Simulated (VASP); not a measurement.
# PtPb3 (Pm-3m) in VASP: single point with PBE

Aim: the single point of PtPb3 with PBE.

Everything below comes from runs of VASP 6.6.1. Logs are shortened: lines on timing, memory, paths and dates and some standing lists are left out, and cuts for length are marked.

## (1) The cell of the first run

The structure is cubic, space group Pm-3m (No. 221). The conventional cell has a = 4.736 Å, b = 4.736 Å, c = 4.736 Å, α = 90.00°, β = 90.00°, γ = 90.00°. Within 4.4 Å of Pt (site symmetry m-3m) lie 12 Pb at 3.35 Å. Pb (site symmetry 4/mmm) has 4 Pt at 3.35 Å and 8 Pb at 3.35 Å within 4.4 Å.

## (2) Single point, PBE

File INCAR:

```
ALGO = Normal ; EDIFF = 1E-6
ENCUT = 500 ; GGA = PE
GGA_COMPAT = False ; ISIF = 2
ISMEAR = 1 ; LASPH = True
LCHARG = False ; LREAL = False
LWAVE = False ; NBANDS = 34
NELM = 120 ; PREC = Accurate
SIGMA = 0.0262
```

File KPOINTS:

```
k-points
0
Gamma
  6 6 6
```

File POSCAR:

```
PtPb3
1.0
    4.7355300000      0.0000000000      0.0000000000
    0.0000000000      4.7355300000      0.0000000000
    0.0000000000      0.0000000000      4.7355300000
Pt Pb
1 3
Direct
    0.0000000000      0.0000000000      0.0000000000
    0.0000000000      0.5000000000      0.5000000000
    0.5000000000      0.0000000000      0.5000000000
    0.5000000000      0.5000000000      0.0000000000
```

Potentials or basis: VASP PAW PBE potentials, release 64 (Pt, Pb_d).

Command:

```sh
> cat potpaw_PBE.64/Pt/POTCAR potpaw_PBE.64/Pb_d/POTCAR > POTCAR
> mpirun -np 1 vasp_std > vasp.out
```

OUTCAR:

```text
EDIFF = 1E-6
   ENCUT = 500
   GGA = PE
   ISIF = 2
   ISMEAR = 1
   LASPH = True
   LREAL = False
   NELM = 120
   PREC = Accurate

 ion  position               nearest neighbor table
   1  0.000  0.000  0.000-   2 3.35   3 3.35   4 3.35   2 3.35   3 3.35   2 3.35   4 3.35   2 3.35
                             3 3.35   4 3.35   3 3.35   4 3.35
   2  0.000  0.500  0.500-   1 3.35   3 3.35   4 3.35   1 3.35   4 3.35   1 3.35   3 3.35   1 3.35
                             3 3.35   4 3.35   4 3.35   3 3.35
   3  0.500  0.000  0.500-   1 3.35   2 3.35   4 3.35   1 3.35   4 3.35   2 3.35   4 3.35   4 3.35
                             1 3.35   2 3.35   1 3.35   2 3.35
   4  0.500  0.500  0.000-   1 3.35   2 3.35   3 3.35   2 3.35   3 3.35   1 3.35   3 3.35   3 3.35
                             1 3.35   2 3.35   2 3.35   1 3.35

  LATTYP: Found a simple cubic cell.
 ALAT       =     4.7355300000

  Lattice vectors:

 A1 = (   4.7355300000,   0.0000000000,   0.0000000000)
 A2 = (   0.0000000000,   4.7355300000,   0.0000000000)
 A3 = (   0.0000000000,   0.0000000000,   4.7355300000)

Analysis of symmetry for initial positions (statically):
=====================================================================
 Subroutine PRICEL returns:
 Original cell was already a primitive cell.

 Routine SETGRP: Setting up the symmetry group for a
 simple cubic supercell.

 Subroutine GETGRP returns: Found 48 space group operations
 (whereof 48 operations were pure point group operations)
 out of a pool of 48 trial point group operations.

The static configuration has the point symmetry O_h .

Analysis of symmetry for dynamics (positions and initial velocities):
=====================================================================
 Subroutine PRICEL returns:
 Original cell was already a primitive cell.

 Routine SETGRP: Setting up the symmetry group for a
 simple cubic supercell.

 Subroutine GETGRP returns: Found 48 space group operations
 (whereof 48 operations were pure point group operations)
 out of a pool of 48 trial point group operations.

The dynamic configuration has the point symmetry O_h .

 Subroutine INISYM returns: Found 48 space group operations
 (whereof 48 operations are pure point group operations),
 and found     1 'primitive' translations

[... 88 lines left out ...]
   LNONCOLLINEAR =      F non collinear calculations
   LSORBIT =      F    spin-orbit coupling
   LASPH  =      T    aspherical Exc in radial PAW
   ENCUT  =  500.0 eV  36.75 Ry    6.06 a.u.   8.63  8.63  8.63*2*pi/ulx,y,z
   NELM   =    120;   NELMIN=  2; NELMDL= -5     # of ELM steps
   EDIFF  = 0.1E-05   stopping-criterion for ELM
   LREAL  =      F    real-space projection
   EDIFFG = 0.1E-04   stopping-criterion for IOM
   NSW    =      0    number of steps for IOM
   IBRION =     -1    ionic relax: 0-MD 1-quasi-New 2-CG
   NFREE  =      0    steps in history (QN), initial steepest desc. (CG)
   ISIF   =      2    stress and relaxation
   ISYM   =      2    0-nonsym 1-usesym 2-fastsym
   POTIM  = 0.5000    time-step for ionic-motion
   TEBEG  =    0.0;   TEEND  =   0.0 temperature during run
   PSTRESS=    0.0 pullay stress
   NELECT =      52.0000    total number of electrons
   NUPDOWN=      -1.0000    fix difference up-down
   EMIN   =  10.00;   EMAX   =-10.00  energy-range for DOS
   EFERMI =   0.00;   METHOD = LEGACY
   ISMEAR =     1;   SIGMA  =   0.03  broadening in eV -4-tet -1-fermi 0-gaus
   EFERMI_NEDOS =   21; number of points for ismear=-14 and -15
   IALGO  =     38    algorithm
   IMIX   =      4    mixing-type and parameters
     AMIX     =   0.40;   BMIX     =  1.00
     AMIX_MAG =   1.60;   BMIX_MAG =  1.00
  volume/ion in A,a.u.               =      26.55       179.16
  Fermi-wavevector in a.u.,A,eV,Ry     =   1.290349  2.438407 22.653725  1.665002
  Thomas-Fermi vector in A             =   2.422186
   LORBIT       =      0    0 simple, 1 ext, 2 COOP (PROOUT), +10 PAW based schemes
   GGA     = PE    functional components
   LHFCALC =     F    Hartree Fock is set to
   AEXX    =    0.0000 exact exchange contribution
   IVDW    =     0    specifies the selected vdW correction
   LEPSILON=     F    determine dielectric tensor
   LRPA    =     F    only Hartree local field effects (RPA)
 non-spin polarized calculation
 Methfessel and Paxton  Order N= 1 SIGMA  =   0.03
  energy-cutoff  :      500.00
  volume of cell :      106.20
 maximum number of plane-waves:      2730
 NGX is ok and might be reduce to    36
   NGX = 17   NGY = 17   NGZ = 17

 number of electron      51.9999991 magnetization

 Free energy of the ion-electron system (eV)
  ---------------------------------------------------
  ext. energy  EPLUGINS =         0.00000000
  ---------------------------------------------------
  free energy    TOTEN  =       -16.34131322 eV

  energy without entropy =      -16.34089332  energy(sigma->0) =      -16.34117325

 E-fermi :   7.4388     XC(G=0): -10.6988

 val. band max:        7.3356213952   @ k =   0.3333   0.3333   0.1667
 cond. band min:       7.4502345350   @ k =   0.3333   0.3333   0.1667
 fundamental gap:      0.1146131398
 Fermi energy:         7.4387949030

 k-point     1 :       0.0000    0.0000    0.0000
  band No.  band energies     occupation
      1      -9.6737      2.00000
      2      -9.6737      2.00000
      3      -9.6737      2.00000
      4      -9.6564      2.00000
      5      -9.4582      2.00000
      6      -9.4582      2.00000
[... 729 lines left out ...]
     33      14.6500      0.00000
     34      17.4749      0.00000

------------------------ aborting loop because EDIFF is reached ----------------------------------------

  FORCE on cell =-STRESS in cart. coord.  units (eV):
  Direction    XX          YY          ZZ          XY          YZ          ZX
  --------------------------------------------------------------------------------------
  -------------------------------------------------------------------------------------
  Total       -0.7047673     -0.7047673     -0.7047673     -0.0000000     -0.0000000      0.0000000
  in kB      -10.6328715    -10.6328715    -10.6328715     -0.0000000     -0.0000000      0.0000000
  external PRESSURE =     -10.6328715 kB  Pullay stress =       0.0000000 kB

 VOLUME and BASIS-vectors are now :
 -----------------------------------------------------------------------------
  energy-cutoff  :      500.00
  volume of cell :      106.20
      direct lattice vectors                 reciprocal lattice vectors
     4.735530000  0.000000000  0.000000000     0.211169605  0.000000000  0.000000000
     0.000000000  4.735530000  0.000000000     0.000000000  0.211169605  0.000000000
     0.000000000  0.000000000  4.735530000     0.000000000  0.000000000  0.211169605

 POSITION                                       TOTAL-FORCE (eV/Angst)
 -----------------------------------------------------------------------------------
      0.00000      0.00000      0.00000         0.000000      0.000000      0.000000
      0.00000      2.36776      2.36776         0.000000      0.000000      0.000000
      2.36776      0.00000      2.36776         0.000000      0.000000      0.000000
      2.36776      2.36776      0.00000         0.000000      0.000000      0.000000
 -----------------------------------------------------------------------------------
    total drift:                                0.000000      0.000000      0.000000

  FREE ENERGIE OF THE ION-ELECTRON SYSTEM (eV)
  ---------------------------------------------------
  free  energy   TOTEN  =       -16.3413132160 eV

  energy  without entropy=      -16.3408933185  energy(sigma->0) =      -16.34117325
```

stdout:

```text
POSCAR found type information on POSCAR PtPb
 POSCAR found :  2 types and       4 ions
 scaLAPACK will be used
 LDA part: xc-table for (Slater+PW92), standard interpolation
 POSCAR, INCAR and KPOINTS ok, starting setup
 FFT: planning ... GRIDC
 FFT: planning ... GRID_SOFT
 FFT: planning ... GRID
 WAVECAR not read
 entering main loop
```

Run time: 48 s. Hardware: 1 thread of Intel Xeon 8481C, shared host; peak memory 0.23 GiB.

What came out:

```
Free energy            : -16.3413 eV
Pressure               : -1.1 GPa
Band gap on the k mesh : zero (bands 26 and 27 overlap by 2.06 eV)
```

Levels at points of the mesh, in eV from the Fermi level:
```
           k point  band 24  band 25  band 26  band 27  band 28  band 29
(0.00, 0.00, 0.00)    -1.74    -1.44    -1.44    -0.35     3.01     3.01
(0.50, 0.00, 0.00)    -1.16     0.28     0.28     0.40     0.40     1.33
(0.50, 0.50, 0.00)    -1.38    -0.64     0.82     0.82     0.84     2.61
(0.50, 0.50, 0.50)    -1.55    -1.46    -1.24    -1.24    -1.24     6.70
```

Caveat: spin-orbit coupling is left out, which moves the levels of the heavy elements.

The gap in the log of VASP goes by the Fermi energy; the results here count the filled bands.